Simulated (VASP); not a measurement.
Input:

```xyz
18
Lattice="4.9768 0.0000 0.0000 0.0000 7.0383 0.0000 0.0000 0.0000 30.0558" Properties=species:S:1:pos:R:3 pbc="T T T"
Sr     0.0000     0.0000     8.8069
Sr     2.4884     3.5192    11.2953
Sr     0.0000     0.0000    13.7837
Sr     2.4884     3.5192    16.2721
Sr     0.0000     0.0000    18.7605
Sr     2.4884     3.5192    21.2489
Cl     2.4884     1.7596     8.8069
Cl     0.0000     1.7596    11.2953
Cl     0.0000     5.2787    11.2953
Cl     2.4884     5.2787     8.8069
Cl     2.4884     1.7596    13.7837
Cl     0.0000     1.7596    16.2721
Cl     0.0000     5.2787    16.2721
Cl     2.4884     5.2787    13.7837
Cl     2.4884     1.7596    18.7605
Cl     0.0000     1.7596    21.2489
Cl     0.0000     5.2787    21.2489
Cl     2.4884     5.2787    18.7605
```

Computed with PBE GGA, VASP's PBE PAW potentials (set 64) (plane waves; VASP). Numerical set-up: PREC = Normal, LREAL = Auto, EDIFF = 1E-5, 400 eV cut-off, 4×3×1 Γ-centred mesh, Gaussian smearing of 0.050 eV, potentials Sr_sv Cl.

Task: The ions are relaxed. What does this cell relax into?

Result: 
```xyz
18
Lattice="4.9768 0.0000 0.0000 0.0000 7.0383 0.0000 0.0000 0.0000 30.0558" Properties=species:S:1:pos:R:3 pbc="T T T"
Sr     0.0000     0.0000     9.0641
Sr     2.4884     3.5192    11.1183
Sr     0.0000     0.0000    13.8581
Sr     2.4884     3.5192    16.1978
Sr     0.0000     0.0000    18.9375
Sr     2.4884     3.5192    20.9917
Cl     2.4884     1.7015     8.7161
Cl     0.0000     1.7861    11.3281
Cl     0.0000     5.2522    11.3281
Cl     2.4884     5.3368     8.7161
Cl     2.4884     1.7631    13.7525
Cl     4.9768     1.7561    16.3034
Cl     0.0000     5.2822    16.3034
Cl     2.4884     5.2752    13.7525
Cl     2.4884     1.7331    18.7277
Cl     0.0000     1.8176    21.3397
Cl     0.0000     5.2207    21.3397
Cl     2.4884     5.3052    18.7277
```

Task: How much energy does the relaxation gain?

Result: The energy (σ→0) changes by -19.9 meV/atom, in 8 ionic steps.

The cell is a thin slab with vacuum, built from SrCl2 (fluorite): (110) face.
